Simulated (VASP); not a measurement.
All values below come from r2SCAN meta-GGA, VASP's PBE PAW potentials (set 64) (plane waves; VASP 6.6.1).

The input files of a VASP run:

**KPOINTS_OPT**
```
k-points along high-symmetry lines
10
Line-mode
Reciprocal
  0.000000   0.000000   0.000000 ! GAMMA
  0.000000   0.500000   0.000000 ! X

  0.000000   0.500000   0.000000 ! X
  0.500000   0.500000   0.000000 ! M

  0.500000   0.500000   0.000000 ! M
  0.000000   0.000000   0.000000 ! GAMMA

  0.000000   0.000000   0.000000 ! GAMMA
  0.500000   0.500000   0.500000 ! R

  0.500000   0.500000   0.500000 ! R
  0.000000   0.500000   0.000000 ! X

  0.500000   0.500000   0.500000 ! R
  0.500000   0.500000   0.000000 ! M
```

KPOINTS:
```
Automatic
0
gamma
  6 6 6
```

### POSCAR
```
CaB6
1.0
  4.1400498659   0.0000000000   0.0000000000
  0.0000000000   4.1400498659   0.0000000000
  0.0000000000   0.0000000000   4.1400498659
Ca B
1 6
Direct
  0.0000000000   0.0000000000   0.0000000000
  0.7979249163   0.5000000000   0.5000000000
  0.5000000000   0.2020750837   0.5000000000
  0.5000000000   0.7979249163   0.5000000000
  0.2020750837   0.5000000000   0.5000000000
  0.5000000000   0.5000000000   0.7979249163
  0.5000000000   0.5000000000   0.2020750837
```

### INCAR
```
# general
SYSTEM =CaB6
PREC   =Accurate
ENCUT  =520   # plane-wave cut-off (eV)
LREAL  =.FALSE.
LASPH  =.TRUE.

# electronic loop
EDIFF  =1E-7   # SCF stop (eV)
NELM   =100
ALGO   =Normal   # blocked Davidson
LMIXTAU=.TRUE.

# smearing
ISMEAR =-5   # tetrahedra, Bloechl

# functional
METAGGA=R2SCAN

# ions
ISIF   =2

# output
LWAVE  =.FALSE.
LCHARG =.FALSE.
LORBIT =11
NEDOS  =601

# other
LEFG   =.TRUE.
```

POTCAR, in this order: Ca_sv B (PBE.64 set). Program: vasp_std.

Output

### OSZICAR
```
       N       E                     dE             d eps       ncg     rms          rms(c)
DAV:   1     0.155854328555E+03    0.15585E+03   -0.13970E+04   720   0.150E+03
DAV:   2    -0.551099879914E+02   -0.21096E+03   -0.20616E+03   948   0.342E+02
DAV:   3    -0.631456932580E+02   -0.80357E+01   -0.80135E+01  1062   0.652E+01
DAV:   4    -0.634079804484E+02   -0.26229E+00   -0.26187E+00  1158   0.884E+00
DAV:   5    -0.634129897651E+02   -0.50093E-02   -0.50061E-02  1044   0.101E+00    0.101E+01
DAV:   6    -0.552109049246E+02    0.82021E+01   -0.81784E+00   964   0.220E+01    0.562E+00
DAV:   7    -0.539364774732E+02    0.12744E+01   -0.29662E+00   972   0.111E+01    0.146E+00
DAV:   8    -0.559025506911E+02   -0.19661E+01   -0.16194E+00   892   0.941E+00    0.943E-01
DAV:   9    -0.542319270876E+02    0.16706E+01   -0.54018E-01   970   0.595E+00    0.449E-01
DAV:  10    -0.541002005628E+02    0.13173E+00   -0.15406E-01   894   0.350E+00    0.270E-01
DAV:  11    -0.543772064271E+02   -0.27701E+00   -0.74359E-02   794   0.287E+00    0.154E-01
DAV:  12    -0.544246308991E+02   -0.47424E-01   -0.29052E-02   808   0.164E+00    0.573E-02
DAV:  13    -0.544259789572E+02   -0.13481E-02   -0.36317E-03  1090   0.642E-01    0.470E-02
DAV:  14    -0.544261533131E+02   -0.17436E-03   -0.78838E-04  1140   0.306E-01    0.446E-02
DAV:  15    -0.544262270421E+02   -0.73729E-04   -0.41102E-04  1014   0.221E-01    0.188E-02
DAV:  16    -0.544261401958E+02    0.86846E-04   -0.15099E-04  1012   0.128E-01    0.129E-02
DAV:  17    -0.544261722916E+02   -0.32096E-04   -0.33458E-05   924   0.518E-02    0.930E-03
DAV:  18    -0.544261719510E+02    0.34058E-06   -0.23861E-05  1026   0.431E-02    0.387E-03
DAV:  19    -0.544261743061E+02   -0.23551E-05   -0.24326E-06  1126   0.153E-02    0.130E-03
DAV:  20    -0.544261740741E+02    0.23191E-06   -0.23827E-07   890   0.394E-03    0.630E-04
DAV:  21    -0.544261741196E+02   -0.45460E-07   -0.53343E-08   566   0.249E-03
   1 F= -.54426174E+02 E0= -.54426174E+02  d E =0.000000E+00
       N       E                     dE             ncg
       N       E                     dE             ncg
       N       E                     dE             ncg
```

**OUTCAR**
```
------------------------ aborting loop because EDIFF is reached ----------------------------------------
  FORCE on cell =-STRESS in cart. coord.  units (eV):
  Direction    XX          YY          ZZ          XY          YZ          ZX
  --------------------------------------------------------------------------------------
  Total       -0.0480724     -0.0480724     -0.0480724      0.0000000      0.0000000      0.0000000
  in kB       -1.0854001     -1.0854001     -1.0854001      0.0000000      0.0000000      0.0000000
  external PRESSURE =      -1.0854001 kB  Pullay stress =       0.0000000 kB
  volume of cell :       70.96
      direct lattice vectors                 reciprocal lattice vectors
     4.140049866  0.000000000  0.000000000     0.241542984  0.000000000  0.000000000
     0.000000000  4.140049866  0.000000000     0.000000000  0.241542984  0.000000000
     0.000000000  0.000000000  4.140049866     0.000000000  0.000000000  0.241542984
 POSITION                                       TOTAL-FORCE (eV/Angst)
 -----------------------------------------------------------------------------------
      0.00000      0.00000      0.00000        -0.000000      0.000000     -0.000000
      3.30345      2.07002      2.07002         0.098409      0.000000     -0.000000
      2.07002      0.83660      2.07002        -0.000000     -0.098409     -0.000000
      2.07002      3.30345      2.07002        -0.000000      0.098409     -0.000000
      0.83660      2.07002      2.07002        -0.098409      0.000000     -0.000000
      2.07002      2.07002      3.30345        -0.000000      0.000000      0.098409
      2.07002      2.07002      0.83660        -0.000000      0.000000     -0.098409
 -----------------------------------------------------------------------------------
    total drift:                                0.000000     -0.000000     -0.000000
  FREE ENERGIE OF THE ION-ELECTRON SYSTEM (eV)
  ---------------------------------------------------
  free  energy   TOTEN  =       -54.4261741196 eV

  energy  without entropy=      -54.4261741196  energy(sigma->0) =      -54.42617412

 total charge

# of ion       s       p       d       tot
------------------------------------------
    1        2.010   5.844   0.196   8.050
    2        0.713   1.369   0.000   2.082
    3        0.713   1.369   0.000   2.082
    4        0.713   1.369   0.000   2.082
    5        0.713   1.369   0.000   2.082
    6        0.713   1.369   0.000   2.082
    7        0.713   1.369   0.000   2.082
--------------------------------------------------
tot          6.287  14.061   0.196  20.545

 Electric field gradients after diagonalization (V/A^2)
 (convention: |V_zz| > |V_xx| > |V_yy|)
----------------------------------------------------------------------
 ion       V_xx      V_yy      V_zz     asymmetry (V_yy - V_xx)/ V_zz
----------------------------------------------------------------------
   1       0.000    -0.000     0.000      -1.384
   2       7.592     7.592   -15.183       0.000
   3       7.592     7.592   -15.183       0.000
   4       7.592     7.592   -15.183       0.000
   5       7.592     7.592   -15.183       0.000
   6       7.592     7.592   -15.183       0.000
   7       7.592     7.592   -15.183       0.000
```
(Selected blocks of OUTCAR.)

The compound is CaB6 in the cab6 structure. It was relaxed first, but not fully: forces of 0.098 eV/Å remain on the boron atoms in this static run. The field gradient at Ca is zero by cubic symmetry, so the asymmetry printed for it is numerical noise.
